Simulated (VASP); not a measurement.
# Sr2YReO6 in VASP: single point with r2SCAN

Aim: the single point of Sr2YReO6 with r2SCAN.

All numbers are computed with VASP 6.6.1; they aren't measurements. Logs are shortened: lines on timing, memory, paths and dates and some standing lists are left out, and cuts for length are marked.

## 1. The slab as given

The cell holds a slab with vacuum, 10 atoms: a = 5.845 Å, b = 5.834 Å, c = 15.884 Å, α = 90.00°, β = 90.00°, γ = 60.02°.

The cell was built by a generator and needn't be a form met in nature.

## 2. Single point, r2SCAN

The input, POSCAR:

```
Sr2YReO6
1.0
   -5.8445180000      0.0000000000      0.0000000000
   -2.9149780000      5.0531380000      0.0000000000
    0.0000000000      0.0000000000    -15.8839300000
Re O Y Sr
1 6 1 2
Direct
    0.0152360000      0.9527180000      0.9549910000
    0.6492070000      0.1399700000      0.8692320000
    0.1085960000      0.6467510000      0.8864260000
    0.9615690000      0.4066790000      0.7291180000
    0.4694920000      0.9453250000      0.7421550000
    0.4592820000      0.4943520000      0.7634680000
    0.1471030000      0.1035430000      0.8843020000
    0.2871040000      0.3145710000      0.8141070000
    0.6125130000      0.6664180000      0.8940930000
    0.9889420000      0.9286540000      0.7259430000
```

The input, INCAR.step1:

```
SYSTEM = Sr2YReO6
PREC     = Accurate       ! precision mode
ENCUT    = 520            ! plane-wave cutoff, eV
ISMEAR   = 0              ! smearing method
SIGMA    = 0.0475         ! smearing width, eV
LREAL    = .FALSE.        ! projectors in reciprocal space
LASPH    = .TRUE.         ! aspherical terms in the spheres
NELM     = 100            ! most SCF steps
LMAXMIX  = 4              ! l up to which the mixer works
NBANDS   = 48             ! bands
GGA      = PE             ! functional
ALGO     = Normal         ! electronic algorithm
EDIFF    = 1E-4           ! SCF threshold, eV
LWAVE    = .TRUE.         ! write WAVECAR
LCHARG   = .FALSE.        ! write CHGCAR
```

The input, INCAR.step2:

```
SYSTEM = Sr2YReO6
PREC     = Accurate       ! precision mode
ENCUT    = 520            ! plane-wave cutoff, eV
EDIFF    = 1E-7           ! SCF threshold, eV
ISMEAR   = 0              ! smearing method
SIGMA    = 0.0475         ! smearing width, eV
LREAL    = .FALSE.        ! projectors in reciprocal space
LASPH    = .TRUE.         ! aspherical terms in the spheres
NELM     = 100            ! most SCF steps
ALGO     = Normal         ! electronic algorithm
ISIF     = 2              ! what is computed and relaxed
LWAVE    = .FALSE.        ! write WAVECAR
LCHARG   = .FALSE.        ! write CHGCAR
LMAXMIX  = 4              ! l up to which the mixer works
METAGGA  = R2SCAN         ! meta-GGA
LMIXTAU  = .TRUE.       
LORBIT   = 11             ! projections on sites
NBANDS   = 48             ! bands
ISTART   = 1
```

The input, KPOINTS:

```
Automatic mesh
0
Gamma
  4 4 1
  0.5 0 0
```

Potentials or basis: VASP PAW PBE potentials, release 64 (Re, O, Y_sv, Sr_sv).

The run is started by

```sh
$ cat potpaw_PBE.64/Re/POTCAR potpaw_PBE.64/O/POTCAR potpaw_PBE.64/Y_sv/POTCAR potpaw_PBE.64/Sr_sv/POTCAR > POTCAR
$ cp INCAR.step1 INCAR
$ mpirun -np 1 vasp_std > vasp.out
$ cp INCAR.step2 INCAR
$ mpirun -np 1 vasp_std > vasp.out
```

OUTCAR:

```text
SYSTEM = Sr2YReO6
   PREC = Accurate
   ENCUT = 520
   EDIFF = 1E-7
   ISMEAR = 0
   LREAL = .FALSE.
   LASPH = .TRUE.
   NELM = 100
   ISIF = 2
   METAGGA = R2SCAN
   LORBIT = 11
   ISTART = 1

 ion  position               nearest neighbor table
   1  0.015  0.953  0.955-   7 1.82   3 1.92   2 2.30   9 3.18   9 3.63  10 3.65   9 3.74
   2  0.649  0.140  0.869-   8 2.03   1 2.30  10 2.86   9 2.90   9 3.00
   3  0.109  0.647  0.886-   1 1.92   8 2.04   9 2.85  10 2.92   9 3.01
   4  0.962  0.407  0.729-   8 2.17  10 2.71  10 3.13   9 3.20
   5  0.469  0.945  0.742-   8 2.19   9 2.79  10 2.87  10 3.00
   6  0.459  0.494  0.763-   8 1.95   9 2.65  10 2.71  10 3.26
   7  0.147  0.104  0.884-   1 1.82   8 2.11   9 2.64  10 3.03   9 3.21
   8  0.287  0.315  0.814-   6 1.95   2 2.03   3 2.04   7 2.11   4 2.17   5 2.19  10 3.40   9 3.51
                             9 3.64   9 3.65  10 3.74  10 3.82
   9  0.613  0.666  0.894-   7 2.64   6 2.65   5 2.79   3 2.85   2 2.90   2 3.00   3 3.01   1 3.18
                             4 3.20   7 3.21   8 3.51   1 3.63   8 3.64   8 3.65   1 3.74  10 4.15
  10  0.989  0.929  0.726-   4 2.71   6 2.71   2 2.86   5 2.87   3 2.92   5 3.00   7 3.03   4 3.13
                             6 3.26   8 3.40   1 3.65   8 3.74   8 3.82   9 4.15   9 4.20   9 4.59

  LATTYP: Found a simple monoclinic cell.
 ALAT       =     5.8336352635
 B/A-ratio  =     2.7228184970
 C/A-ratio  =     1.0012496544
 COS(beta)  =    -0.4987599022

  Lattice vectors:

 A1 = (  -2.9149780000,   5.0531380000,   0.0000000000)
 A2 = (   0.0000000000,   0.0000000000, -15.8839300000)
 A3 = (  -2.9295400000,  -5.0531380000,   0.0000000000)

Analysis of symmetry for initial positions (statically):
=====================================================================
 Subroutine PRICEL returns:
 Original cell was already a primitive cell.

 Routine SETGRP: Setting up the symmetry group for a
 simple monoclinic supercell.

 Subroutine GETGRP returns: Found  1 space group operations
 (whereof  1 operations were pure point group operations)
 out of a pool of  4 trial point group operations.

The static configuration has the point symmetry C_1 .

Analysis of symmetry for dynamics (positions and initial velocities):
=====================================================================
 Subroutine PRICEL returns:
 Original cell was already a primitive cell.

 Routine SETGRP: Setting up the symmetry group for a
 simple monoclinic supercell.

 Subroutine GETGRP returns: Found  1 space group operations
 (whereof  1 operations were pure point group operations)
 out of a pool of  4 trial point group operations.

The dynamic configuration has the point symmetry C_1 .

 Subroutine INISYM returns: Found  1 space group operations
 (whereof  1 operations are pure point group operations),
 and found     1 'primitive' translations

----------------------------------------------------------------------------------------

                                     Primitive cell

  volume of cell :     469.1026

  direct lattice vectors                    reciprocal lattice vectors
    -5.844518000  0.000000000  0.000000000    -0.171100508 -0.098701879  0.000000000
    -2.914978000  5.053138000  0.000000000     0.000000000  0.197896832  0.000000000
     0.000000000  0.000000000-15.883930000     0.000000000  0.000000000 -0.062956712

  length of vectors
     5.844518000  5.833635263 15.883930000     0.197528339  0.197896832  0.062956712

  position of ions in fractional coordinates (direct lattice)
     0.015236000  0.952718000  0.954991000
     0.649207000  0.139970000  0.869232000
     0.108596000  0.646751000  0.886426000
     0.961569000  0.406679000  0.729118000
     0.469492000  0.945325000  0.742155000
     0.459282000  0.494352000  0.763468000
     0.147103000  0.103543000  0.884302000
     0.287104000  0.314571000  0.814107000
     0.612513000  0.666418000  0.894093000
     0.988942000  0.928654000  0.725943000

  ion indices of the primitive-cell ions
   primitive index   ion index
                 1           1
                 2           2
                 3           3
                 4           4
                 5           5
                 6           6
[... 28 lines left out ...]

 Found      8 irreducible k-points:

 Following reciprocal coordinates:
            Coordinates               Weight
  0.125000 -0.000000  0.000000      2.000000
  0.375000 -0.000000  0.000000      2.000000
  0.125000  0.250000  0.000000      2.000000
  0.375000  0.250000  0.000000      2.000000
 -0.375000  0.250000  0.000000      2.000000
 -0.125000  0.250000  0.000000      2.000000
  0.125000  0.500000  0.000000      2.000000
  0.375000  0.500000  0.000000      2.000000
   k-points           NKPTS =      8   k-points in BZ     NKDIM =      8   number of bands    NBANDS=     48
   number of dos      NEDOS =    301   number of ions     NIONS =     10
   total plane-waves  NPLWV = 276480
   dimension x,y,z NGX =    48 NGY =   48 NGZ =  120
   dimension x,y,z NGXF=    96 NGYF=   96 NGZF=  240
   ions per type =               1   6   1   2
   NGX,Y,Z   is equivalent  to a cutoff of  13.65, 13.68, 12.56 a.u.
   NGXF,Y,Z  is equivalent  to a cutoff of  27.31, 27.36, 25.12 a.u.
 SYSTEM =  Sr2YReO6
   PREC   = accura    normal or accurate (medium, high low for compatibility)
   ISTART =      1    job   : 0-new  1-cont  2-samecut
   ICHARG =      0    charge: 1-file 2-atom 10-const
   ISPIN  =      1    spin polarized calculation?
   LNONCOLLINEAR =      F non collinear calculations
   LSORBIT =      F    spin-orbit coupling
   LASPH  =      T    aspherical Exc in radial PAW
   ENCUT  =  520.0 eV  38.22 Ry    6.18 a.u.  10.87 10.85 29.53*2*pi/ulx,y,z
   NELM   =    100;   NELMIN=  2; NELMDL=  0     # of ELM steps
   EDIFF  = 0.1E-06   stopping-criterion for ELM
   LREAL  =      F    real-space projection
   EDIFFG = 0.1E-05   stopping-criterion for IOM
   NSW    =      0    number of steps for IOM
   IBRION =     -1    ionic relax: 0-MD 1-quasi-New 2-CG
   NFREE  =      0    steps in history (QN), initial steepest desc. (CG)
   ISIF   =      2    stress and relaxation
   ISYM   =      2    0-nonsym 1-usesym 2-fastsym
   POTIM  = 0.5000    time-step for ionic-motion
   TEBEG  =    0.0;   TEEND  =   0.0 temperature during run
   PSTRESS=    0.0 pullay stress
   NELECT =      74.0000    total number of electrons
   NUPDOWN=      -1.0000    fix difference up-down
   EMIN   =  10.00;   EMAX   =-10.00  energy-range for DOS
   EFERMI =   0.00;   METHOD = LEGACY
   ISMEAR =     0;   SIGMA  =   0.05  broadening in eV -4-tet -1-fermi 0-gaus
   EFERMI_NEDOS =   21; number of points for ismear=-14 and -15
   IALGO  =     38    algorithm
   IMIX   =      4    mixing-type and parameters
     AMIX     =   0.40;   BMIX     =  1.00
     AMIX_MAG =   1.60;   BMIX_MAG =  1.00
  volume/ion in A,a.u.               =      46.91       316.57
  Fermi-wavevector in a.u.,A,eV,Ry     =   0.884564  1.671584 10.645936  0.782454
  Thomas-Fermi vector in A             =   2.005481
   LORBIT       =     11    0 simple, 1 ext, 2 COOP (PROOUT), +10 PAW based schemes
   METAGGA = R2SCAN    functional components
   LHFCALC =     F    Hartree Fock is set to
   AEXX    =    0.0000 exact exchange contribution
   IVDW    =     0    specifies the selected vdW correction
   LEPSILON=     F    determine dielectric tensor
   LRPA    =     F    only Hartree local field effects (RPA)
 non-spin polarized calculation
 Gauss-broadening in eV      SIGMA  =   0.05
  energy-cutoff  :      520.00
  volume of cell :      469.10
 maximum number of plane-waves:     12641
 NGX is ok and might be reduce to    48
   NGX = 21   NGY = 21   NGZ = 59

 number of electron      73.9999996 magnetization

 Free energy of the ion-electron system (eV)
  ---------------------------------------------------
  ext. energy  EPLUGINS =         0.00000000
  ---------------------------------------------------
  free energy    TOTEN  =      -150.49447638 eV

  energy without entropy =     -150.47936192  energy(sigma->0) =     -150.48691915

 E-fermi :  -2.1935     XC(G=0):  -4.3360

 val. band max:       -2.1968205340   @ k =  -0.3750   0.2500   0.0000
 cond. band min:      -2.1425150882   @ k =  -0.1250   0.2500   0.0000
 fundamental gap:      0.0543054458
 Fermi energy:        -2.1935322642

 k-point     1 :       0.1250   -0.0000    0.0000
  band No.  band energies     occupation
      1     -42.5832      2.00000
      2     -38.4929      2.00000
      3     -37.7482      2.00000
      4     -24.3431      2.00000
      5     -23.8966      2.00000
      6     -23.3141      2.00000
[... 397 lines left out ...]
     47       3.5397      0.00000
     48       3.7593      0.00000

------------------------ aborting loop because EDIFF is reached ----------------------------------------

  FORCE on cell =-STRESS in cart. coord.  units (eV):
  Direction    XX          YY          ZZ          XY          YZ          ZX
  --------------------------------------------------------------------------------------
  -------------------------------------------------------------------------------------
  Total        2.6509572      2.9559782     -3.4065157     -1.8231540      1.9402098     -4.6234597
  in kB        9.0541038     10.0958756    -11.6346453     -6.2268172      6.6266107    -15.7910074
  external PRESSURE =       2.5051114 kB  Pullay stress =       0.0000000 kB

 VOLUME and BASIS-vectors are now :
 -----------------------------------------------------------------------------
  energy-cutoff  :      520.00
  volume of cell :      469.10
      direct lattice vectors                 reciprocal lattice vectors
    -5.844518000  0.000000000  0.000000000    -0.171100508 -0.098701879  0.000000000
    -2.914978000  5.053138000  0.000000000     0.000000000  0.197896832  0.000000000
     0.000000000  0.000000000-15.883930000     0.000000000  0.000000000 -0.062956712

 POSITION                                       TOTAL-FORCE (eV/Angst)
 -----------------------------------------------------------------------------------
     -2.86620      4.81422    -15.16901         1.315126      0.294956      5.564537
     -4.20231      0.70729    -13.80682        -3.949236     -2.832345     -4.240483
     -2.51996      3.26812    -14.07993         0.838153      3.948034     -4.326326
     -6.80537      2.05501    -11.58126         0.230883     -0.091057     -0.273397
     -5.49956      4.77686    -11.78834         0.171463     -0.410149     -0.053822
     -4.12531      2.49803    -12.12687        -2.222081      2.282627      1.031223
     -1.16157      0.52322    -14.04619         2.274397     -1.364193     -3.928502
     -2.59495      1.58957    -12.93122         1.456555     -1.953978      3.702131
     -5.52244      3.36750    -14.20171         0.074421     -0.641835      2.912601
     -8.48690      4.69262    -11.53083        -0.189682      0.767939     -0.387961
 -----------------------------------------------------------------------------------
    total drift:                               -0.000427     -0.000621      0.001313

  FREE ENERGIE OF THE ION-ELECTRON SYSTEM (eV)
  ---------------------------------------------------
  free  energy   TOTEN  =      -150.4944763825 eV

  energy  without entropy=     -150.4793619185  energy(sigma->0) =     -150.48691915

 total charge

# of ion       s       p       d       f       tot
--------------------------------------------------
    1        0.575   0.395   4.741   0.000   5.712
    2        1.592   3.346   0.000   0.000   4.938
    3        1.588   3.439   0.000   0.000   5.027
    4        1.587   3.267   0.000   0.000   4.854
    5        1.585   3.278   0.000   0.000   4.864
    6        1.593   3.366   0.000   0.000   4.958
    7        1.597   3.438   0.000   0.000   5.035
    8        2.251   6.822   1.597   0.330  11.000
    9        2.000   5.844   0.169   0.000   8.013
   10        1.989   5.848   0.120   0.000   7.957
--------------------------------------------------
tot         16.356  39.044   6.628   0.330  62.358
```

It took 20 min on 1 thread of Intel Xeon 6975P-C (Granite Rapids), shared host; peak memory 0.8 GiB.

What came out:

```
Free energy                                           : -150.4945 eV
Largest force                                         : 6.450 eV/Å
Band gap on the k mesh                                : none (metal or under the smearing width)
Valence electrons inside the program's atomic spheres : Re 5.71; O 4.94, 5.03, 4.85, 4.86, 4.96, 5.04; Y 11.00; Sr 8.01, 7.96
```

Forces in eV/Å, atoms in the order of the input:
```
Re   1.315  0.295  5.565
O   -3.949 -2.832 -4.240
O    0.838  3.948 -4.326
O    0.231 -0.091 -0.273
O    0.171 -0.410 -0.054
O   -2.222  2.283  1.031
O    2.274 -1.364 -3.929
Y    1.457 -1.954  3.702
Sr   0.074 -0.642  2.913
Sr  -0.190  0.768 -0.388
```

Levels at points of the mesh, in eV from the Fermi level:
```tsv
k point	band 33	band 34	band 35	band 36	band 37	band 38	band 39	band 40	band 41	band 42
(0.12, 0.00, 0.00)	-0.70	-0.45	-0.30	-0.24	-0.10	0.06	0.12	0.60	1.29	1.65
```

Caveat: the PAW data sets were made with another functional, which shifts forces and pressure a little. Spin-orbit coupling is left out, which matters for the levels of Re.
